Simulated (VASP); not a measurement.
Computed with r2SCAN+rVV10, VASP's PBE PAW potentials (set 64) (plane waves; VASP).

The input files of a VASP run:

File KPOINTS:
```
Regular mesh
0
Gamma
  10 10 10
0 0 0
```

File POSCAR:
```
Yb
1.0
  0.0000000000   2.7400000000   2.7400000000
  2.7400000000   0.0000000000   2.7400000000
  2.7400000000   2.7400000000   0.0000000000
Yb
1
direct
  0.0000000000   0.0000000000   0.0000000000
```

### INCAR
```
# general
SYSTEM    =  Yb
PREC      =  Accurate
ENCUT     =  520
LREAL     =  F
LASPH     =  T

# electronic loop
EDIFF     =  1E-6
NELM      =  100
ALGO      =  Normal
LMAXMIX   =  6
LMIXTAU   =  T

# smearing
ISMEAR    =  1
SIGMA     =  0.1

# functional
METAGGA   =  R2SCAN
LUSE_VDW  =  T
BPARAM    =  11.95
CPARAM    =  0.0093

# ions
IBRION    =  2
NSW       =  60
ISIF      =  3
EDIFFG    =  -0.01

# output
LWAVE     =  F
LCHARG    =  F
```

POTCAR, in this order: Yb_2 (PBE.64 set). Program: vasp_std.

The resulting files:

File OUTCAR:
```
 ion  position               nearest neighbor table
   1  0.000  0.000  0.000-
  LATTYP: Found a face centered cubic cell.
 ALAT       =     5.4800000000
 Subroutine PRICEL returns:
 Original cell was already a primitive cell.
 Subroutine GETGRP returns: Found 48 space group operations
The static configuration has the point symmetry O_h .
The dynamic configuration has the point symmetry O_h .
 Subroutine INISYM returns: Found 48 space group operations
 Subroutine IBZKPT returns following result:
 Found     47 irreducible k-points:

 Following reciprocal coordinates:
            Coordinates               Weight
  0.000000  0.000000  0.000000      1.000000
  0.100000  0.000000  0.000000      8.000000
  0.200000  0.000000  0.000000      8.000000
  0.300000  0.000000  0.000000      8.000000
  0.400000  0.000000  0.000000      8.000000
  0.500000  0.000000  0.000000      4.000000
  0.100000  0.100000  0.000000      6.000000
  0.200000  0.100000  0.000000     24.000000
  0.300000  0.100000  0.000000     24.000000
  0.400000  0.100000  0.000000     24.000000
...
```

### OSZICAR
```
       N       E                     dE             d eps       ncg     rms          rms(c)
DAV:   1    -0.288577442564E+02   -0.28858E+02   -0.46112E+03   776   0.901E+02
DAV:   2    -0.332520185304E+02   -0.43943E+01   -0.43926E+01   920   0.526E+01
DAV:   3    -0.332885337487E+02   -0.36515E-01   -0.36220E-01  1096   0.547E+00
DAV:   4    -0.332886375562E+02   -0.10381E-03   -0.10380E-03  1024   0.238E-01
DAV:   5    -0.332886376791E+02   -0.12293E-06   -0.12298E-06  1056   0.807E-03    0.916E+00
DAV:   6    -0.330606031726E+02    0.22803E+00   -0.38667E-01   752   0.604E+00    0.525E+00
DAV:   7    -0.332510512573E+02   -0.19045E+00   -0.92745E-02   768   0.373E+00    0.132E-01
DAV:   8    -0.331003048649E+02    0.15075E+00   -0.51282E-02   800   0.275E+00    0.180E-01
DAV:   9    -0.332084846568E+02   -0.10818E+00   -0.32100E-02   800   0.150E+00    0.125E-01
DAV:  10    -0.332086495302E+02   -0.16487E-03   -0.13251E-04  1040   0.124E-01    0.121E-01
DAV:  11    -0.331933821899E+02    0.15267E-01   -0.69083E-04   768   0.305E-01    0.789E-02
DAV:  12    -0.331818348034E+02    0.11547E-01   -0.12098E-03   776   0.300E-01    0.546E-02
DAV:  13    -0.331768755130E+02    0.49593E-02   -0.16611E-03   768   0.400E-01    0.105E-01
DAV:  14    -0.331766966398E+02    0.17887E-03   -0.61835E-05   976   0.919E-02    0.144E-01
DAV:  15    -0.331765836165E+02    0.11302E-03   -0.23717E-04   784   0.710E-02    0.121E-01
DAV:  16    -0.331765795278E+02    0.40887E-05   -0.60315E-06   968   0.257E-02    0.101E-01
DAV:  17    -0.331766131470E+02   -0.33619E-04   -0.17816E-05   784   0.412E-02    0.759E-02
DAV:  18    -0.331766078216E+02    0.53254E-05   -0.12932E-05   760   0.402E-02    0.461E-02
DAV:  19    -0.331766091010E+02   -0.12794E-05   -0.15480E-05   824   0.491E-02    0.566E-03
DAV:  20    -0.331766124702E+02   -0.33692E-05   -0.10303E-06   864   0.131E-02    0.114E-02
DAV:  21    -0.331766105689E+02    0.19014E-05   -0.48580E-07   448   0.822E-03    0.443E-03
DAV:  22    -0.331766108280E+02   -0.25909E-06   -0.10133E-07   384   0.480E-03
   1 F= -.33176611E+02 E0= -.33175872E+02  d E =-.331766E+02
       N       E                     dE             d eps       ncg     rms          rms(c)
DAV:   1    -0.332227237395E+02   -0.46113E-01   -0.74142E-01   752   0.745E+00    0.891E-01
DAV:   2    -0.331961717822E+02    0.26552E-01   -0.24363E-02   808   0.156E+00    0.519E-01
DAV:   3    -0.331833090125E+02    0.12863E-01   -0.35372E-02   848   0.159E+00    0.159E-01
DAV:   4    -0.331844294954E+02   -0.11205E-02   -0.11423E-03   760   0.312E-01    0.139E-01
DAV:   5    -0.331841089716E+02    0.32052E-03   -0.56591E-04   768   0.263E-01    0.207E-02
DAV:   6    -0.331844188202E+02   -0.30985E-03   -0.46385E-04   816   0.235E-01    0.668E-03
DAV:   7    -0.331844308598E+02   -0.12040E-04   -0.11165E-05   864   0.337E-02    0.334E-03
DAV:   8    -0.331844302366E+02    0.62314E-06   -0.92840E-07   784   0.115E-02
   2 F= -.33184430E+02 E0= -.33183878E+02  d E =-.781941E-02
       N       E                     dE             d eps       ncg     rms          rms(c)
DAV:   1    -0.332176424312E+02   -0.33212E-01   -0.58951E-01   752   0.666E+00    0.793E-01
DAV:   2    -0.331965064740E+02    0.21136E-01   -0.19633E-02   816   0.141E+00    0.462E-01
DAV:   3    -0.331863495023E+02    0.10157E-01   -0.28190E-02   840   0.143E+00    0.156E-01
DAV:   4    -0.331872759637E+02   -0.92646E-03   -0.88869E-04   760   0.283E-01    0.130E-01
DAV:   5    -0.331867596407E+02    0.51632E-03   -0.85257E-04   752   0.315E-01    0.546E-02
DAV:   6    -0.331872659836E+02   -0.50634E-03   -0.70377E-04   760   0.289E-01    0.482E-03
DAV:   7    -0.331872778149E+02   -0.11831E-04   -0.12388E-05   920   0.339E-02    0.264E-03
DAV:   8    -0.331872770075E+02    0.80742E-06   -0.69628E-07   608   0.109E-02
   3 F= -.33187277E+02 E0= -.33186922E+02  d E =-.106662E-01
       N       E                     dE             d eps       ncg     rms          rms(c)
DAV:   1    -0.331882184316E+02   -0.94062E-03   -0.17139E-02   752   0.114E+00    0.134E-01
DAV:   2    -0.331876099469E+02    0.60848E-03   -0.57680E-04   808   0.243E-01    0.781E-02
DAV:   3    -0.331873167915E+02    0.29316E-03   -0.82065E-04   840   0.243E-01    0.273E-02
DAV:   4    -0.331873467232E+02   -0.29932E-04   -0.23550E-05   752   0.475E-02    0.225E-02
DAV:   5    -0.331873302529E+02    0.16470E-04   -0.25709E-05   752   0.556E-02    0.932E-03
DAV:   6    -0.331873505311E+02   -0.20278E-04   -0.22169E-05   776   0.522E-02    0.781E-04
DAV:   7    -0.331873500757E+02    0.45547E-06   -0.41485E-07   584   0.650E-03
   4 F= -.33187350E+02 E0= -.33187031E+02  d E =-.107392E-01
```

OUTCAR:
```
------------------------ aborting loop because EDIFF is reached ----------------------------------------
  FORCE on cell =-STRESS in cart. coord.  units (eV):
  Direction    XX          YY          ZZ          XY          YZ          ZX
  --------------------------------------------------------------------------------------
  Total       -0.0024830     -0.0024830     -0.0024830      0.0000000      0.0000000     -0.0000000
  in kB       -0.1045983     -0.1045983     -0.1045983      0.0000000      0.0000000     -0.0000000
  external PRESSURE =      -0.1045983 kB  Pullay stress =       0.0000000 kB
  volume of cell :       38.03
      direct lattice vectors                 reciprocal lattice vectors
    -0.000000000  2.669194733  2.669194733    -0.187322414  0.187322414  0.187322414
     2.669194733  0.000000000  2.669194733     0.187322414 -0.187322414  0.187322414
     2.669194733  2.669194733 -0.000000000     0.187322414  0.187322414 -0.187322414
 POSITION                                       TOTAL-FORCE (eV/Angst)
 -----------------------------------------------------------------------------------
      2.66919      2.66919     -0.00000        -0.000000      0.000000     -0.000000
 -----------------------------------------------------------------------------------
    total drift:                                0.000000      0.000000     -0.000000
  FREE ENERGIE OF THE ION-ELECTRON SYSTEM (eV)
  ---------------------------------------------------
  free  energy   TOTEN  =       -33.1873500757 eV

  energy  without entropy=      -33.1863927415  energy(sigma->0) =      -33.18703096

 reached required accuracy - stopping structural energy minimisation
```
(Selected blocks of OUTCAR.)

File CONTCAR:
```
Yb
   1.00000000000000
    -0.0000000000000000    2.6691947325261589    2.6691947325261589
     2.6691947325261589    0.0000000000000000    2.6691947325261589
     2.6691947325261589    2.6691947325261589   -0.0000000000000000
  Yb
     1
Direct
     0.0000000000000000    0.0000000000000000    1.0000000000000000
```

OUTCAR:
```
 val. band max:        1.4676595169   @ k =  -0.3000   0.4000   0.2000

 cond. band min:       1.4986985103   @ k =  -0.4000   0.3000   0.0000


 Fermi energy:         1.4824340228

 k-point     1 :       0.0000    0.0000    0.0000
  band No.  band energies     occupation
      1     -22.4565      2.00000
      2     -22.4565      2.00000
      3     -22.4565      2.00000
      4      -3.6981      2.00000
      5       4.9746      0.00000
      6       4.9746      0.00000
      7       4.9746      0.00000
      8       7.1529      0.00000

 k-point     2 :       0.1000    0.0000    0.0000
  band No.  band energies     occupation
      1     -22.4873      2.00000
      2     -22.4604      2.00000
      3     -22.4604      2.00000
      4      -3.4680      2.00000
      5       4.5865      0.00000
      6       5.0793      0.00000
      7       5.0793      0.00000
      8       6.9887      0.00000

 k-point     3 :       0.2000    0.0000    0.0000
  band No.  band energies     occupation
      1     -22.5671      2.00000
      2     -22.4708      2.00000
      3     -22.4707      2.00000
      4      -2.8114      2.00000
      5       3.7630      0.00000
      6       5.2118      0.00000
      7       5.2118      0.00000
      8       6.8657      0.00000

 k-point     4 :       0.3000    0.0000    0.0000
  band No.  band energies     occupation
      1     -22.6635      2.00000
      2     -22.4835      2.00000
      3     -22.4835      2.00000
      4      -1.8342      2.00000
      5       2.8860     -0.00000
      6       5.0409      0.00000
      7       5.0409      0.00000
      8       7.3543      0.00000

 k-point     5 :       0.4000    0.0000    0.0000
  band No.  band energies     occupation
      1     -22.7398      2.00000
      2     -22.4937      2.00000
      3     -22.4937      2.00000
      4      -0.7499      2.00000
      5       2.0745     -0.00000
      6       4.7820      0.00000
      7       4.7820      0.00000
...
```

The 4f electrons are frozen in the core of the lanthanide potential, so the filled 4f levels are missing from the bands. The printed band edges are read on the k-mesh alone, without spin–orbit coupling, and don't show a real gap: fcc Yb is a metal at ambient pressure. Energy and stress use the plane-wave basis of the starting cell.

The crystal is elemental Yb in the fcc structure. This run relaxes it. Symmetry was kept, so distortions that lower it aren't found.
